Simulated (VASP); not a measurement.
A convergence study with VASP on Hf (hcp): a few settings are varied, all else stays as given below, so the limit is that of these other settings. The cell's lengths are 1 % over those of the tabulated start and one atom is moved, so it is off equilibrium.

```
CELL_PARAMETERS angstrom
      1.61095    -2.79025     0.00000
      1.61095     2.79025     0.00000
      0.00000     0.00000     5.10050
ATOMIC_POSITIONS crystal
  Hf 0.33333 0.66667 0.25000
  Hf 0.68548 0.35214 0.75000
```

Level of theory: PBEsol GGA, VASP's PBE PAW potentials (set 64) (plane waves; VASP). The last row used: ADDGRID = .TRUE., 500 eV cut-off, 15×15×8 Γ-centred mesh, first-order Methfessel-Paxton smearing of 0.10 eV, potentials Hf_pv.

```json
[
 {"setting": "ADDGRID = unset, ENCUT = 200, PREC = Low", "E (eV/atom)": "-10.4488", "pressure (GPa)": "-9.02", "largest force (eV/Å)": "0.122", "plane waves": "308"},
 {"setting": "ADDGRID = unset, ENCUT = 200, PREC = Normal", "E (eV/atom)": "[?]", "pressure (GPa)": "[?]", "largest force (eV/Å)": "0.118", "plane waves": "308"},
 {"setting": "ADDGRID = .TRUE., ENCUT = 200, PREC = Normal", "E (eV/atom)": "[?]", "pressure (GPa)": "[?]", "largest force (eV/Å)": "0.118", "plane waves": "308"},
 {"setting": "ADDGRID = unset, ENCUT = 200, PREC = Accurate", "E (eV/atom)": "-10.4484", "pressure (GPa)": "-9.03", "largest force (eV/Å)": "0.118", "plane waves": "308"},
 {"setting": "ADDGRID = .TRUE., ENCUT = 200, PREC = Accurate", "E (eV/atom)": "-10.4484", "pressure (GPa)": "-9.03", "largest force (eV/Å)": "0.118", "plane waves": "308"},
 {"setting": "ADDGRID = unset, ENCUT = 300, PREC = Low", "E (eV/atom)": "-10.4710", "pressure (GPa)": "-6.75", "largest force (eV/Å)": "0.128", "plane waves": "559"},
 {"setting": "ADDGRID = unset, ENCUT = 300, PREC = Normal", "E (eV/atom)": "-10.4703", "pressure (GPa)": "-6.78", "largest force (eV/Å)": "0.124", "plane waves": "559"},
 {"setting": "ADDGRID = .TRUE., ENCUT = 300, PREC = Normal", "E (eV/atom)": "-10.4703", "pressure (GPa)": "-6.78", "largest force (eV/Å)": "0.124", "plane waves": "559"},
 {"setting": "ADDGRID = unset, ENCUT = 300, PREC = Accurate", "E (eV/atom)": "-10.4703", "pressure (GPa)": "-6.78", "largest force (eV/Å)": "0.124", "plane waves": "559"},
 {"setting": "ADDGRID = .TRUE., ENCUT = 300, PREC = Accurate", "E (eV/atom)": "-10.4703", "pressure (GPa)": "-6.78", "largest force (eV/Å)": "0.124", "plane waves": "559"},
 {"setting": "ADDGRID = unset, ENCUT = 400, PREC = Low", "E (eV/atom)": "-10.4720", "pressure (GPa)": "-6.53", "largest force (eV/Å)": "0.125", "plane waves": "847"},
 {"setting": "ADDGRID = unset, ENCUT = 400, PREC = Normal", "E (eV/atom)": "-10.4715", "pressure (GPa)": "-6.54", "largest force (eV/Å)": "0.124", "plane waves": "847"},
 {"setting": "ADDGRID = .TRUE., ENCUT = 400, PREC = Normal", "E (eV/atom)": "-10.4715", "pressure (GPa)": "-6.54", "largest force (eV/Å)": "0.124", "plane waves": "847"},
 {"setting": "ADDGRID = unset, ENCUT = 400, PREC = Accurate", "E (eV/atom)": "-10.4715", "pressure (GPa)": "-6.54", "largest force (eV/Å)": "0.124", "plane waves": "847"},
 {"setting": "ADDGRID = .TRUE., ENCUT = 400, PREC = Accurate", "E (eV/atom)": "-10.4715", "pressure (GPa)": "-6.54", "largest force (eV/Å)": "0.124", "plane waves": "847"},
 {"setting": "ADDGRID = unset, ENCUT = 500, PREC = Low", "E (eV/atom)": "-10.4725", "pressure (GPa)": "-6.45", "largest force (eV/Å)": "0.122", "plane waves": "1194"},
 {"setting": "ADDGRID = unset, ENCUT = 500, PREC = Normal", "E (eV/atom)": "-10.4722", "pressure (GPa)": "-6.48", "largest force (eV/Å)": "0.124", "plane waves": "1194"},
 {"setting": "ADDGRID = .TRUE., ENCUT = 500, PREC = Normal", "E (eV/atom)": "-10.4722", "pressure (GPa)": "-6.48", "largest force (eV/Å)": "0.124", "plane waves": "1194"},
 {"setting": "ADDGRID = unset, ENCUT = 500, PREC = Accurate", "E (eV/atom)": "-10.4722", "pressure (GPa)": "-6.48", "largest force (eV/Å)": "0.124", "plane waves": "1194"},
 {"setting": "ADDGRID = .TRUE., ENCUT = 500, PREC = Accurate", "E (eV/atom)": "-10.4722", "pressure (GPa)": "-6.48", "largest force (eV/Å)": "0.124", "plane waves": "1194"}
]
```

### Question
Complete the blanks.

### Answer

- ADDGRID = unset, ENCUT = 200, PREC = Normal, E (eV/atom): -10.4483
- ADDGRID = unset, ENCUT = 200, PREC = Normal, pressure (GPa): -9.05
- ADDGRID = .TRUE., ENCUT = 200, PREC = Normal, E (eV/atom): -10.4482
- ADDGRID = .TRUE., ENCUT = 200, PREC = Normal, pressure (GPa): -9.04

Left out are rungs that failed or repeat a setting and relaxations that didn't move; long series are thinned to 24 rows.

The compound is Hf in the hcp structure. The cell was not relaxed at this level, it is distorted from the ideal structure.
